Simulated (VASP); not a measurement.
Computed with PBEsol GGA, VASP's PBE PAW potentials (set 64) (plane waves; VASP).

A VASP calculation is set up with these files.

**KPOINTS**
```
Automatic mesh
0
Gamma
5 5 7
0 0 0
```

**POSCAR**
```
SnO2
1.0
  4.6080941306   0.0000000000   0.0000000000
  0.0000000000   4.6080941306   0.0000000000
  0.0000000000   0.0000000000   3.1637816442
Sn O
2 4
direct
  1.0000000000   0.0000000000   0.0000000000
  0.5000000000   0.5000000000   0.5000000000
  0.3052378524   0.3052378524   0.0000000000
  0.8052378524   0.1947621476   0.5000000000
  0.1947621476   0.8052378524   0.5000000000
  0.6947621476   0.6947621476   0.0000000000
```

### INCAR
```
SYSTEM = SnO2
PREC = Accurate
ENCUT = 620
EDIFF = 1E-6
NELM = 100
ALGO = Normal
LREAL = .FALSE.
LASPH = .TRUE.
ISMEAR = 0
SIGMA = 0.05
GGA = PS
LMAXMIX = 4
LWAVE = .FALSE.
LCHARG = .FALSE.
IBRION = 2
ISIF = 3
NSW = 40
EDIFFG = -0.02
PSTRESS = 200
```

POTCAR, in this order: Sn_d O (PBE.64 set). Program: vasp_std.

Unless said otherwise, spin-orbit coupling is left out, though it shifts the bands of the heavy elements here.

Question: Predict the energy per atom (σ→0, without the pV term) and band gap (on the k-mesh).

Answer: 
- energy per atom (σ→0) = -632.3 kJ/mol-atom
- band gap (on the k-mesh) = 1.84 eV

### OSZICAR
```
...
DAV:   8    -0.393321875813E+02    0.41896E-01   -0.23478E-01  2157   0.572E+00    0.668E-01
DAV:   9    -0.393201744945E+02    0.12013E-01   -0.67336E-02  2349   0.434E+00    0.163E-01
DAV:  10    -0.393204621942E+02   -0.28770E-03   -0.42079E-03  1754   0.527E-01    0.664E-02
DAV:  11    -0.393205116072E+02   -0.49413E-04   -0.32711E-04  2186   0.133E-01    0.157E-02
DAV:  12    -0.393205139394E+02   -0.23323E-05   -0.22525E-05  2182   0.500E-02    0.116E-02
DAV:  13    -0.393205112179E+02    0.27215E-05   -0.15449E-05  1918   0.621E-02    0.264E-03
DAV:  14    -0.393205110447E+02    0.17329E-06   -0.12060E-06  1125   0.158E-02
   1 F= -.30934246E+02 E0= -.30934246E+02  d E =-.309342E+02
```

The compound is SnO2 in the rutile structure. It was relaxed first under an external pressure of 20 GPa, with the rutile symmetry kept, so the distortion to the CaCl2 type known under pressure was not tried. With PSTRESS set, F and E0 in the last line of OSZICAR include the pV term; the energy per atom above does not.
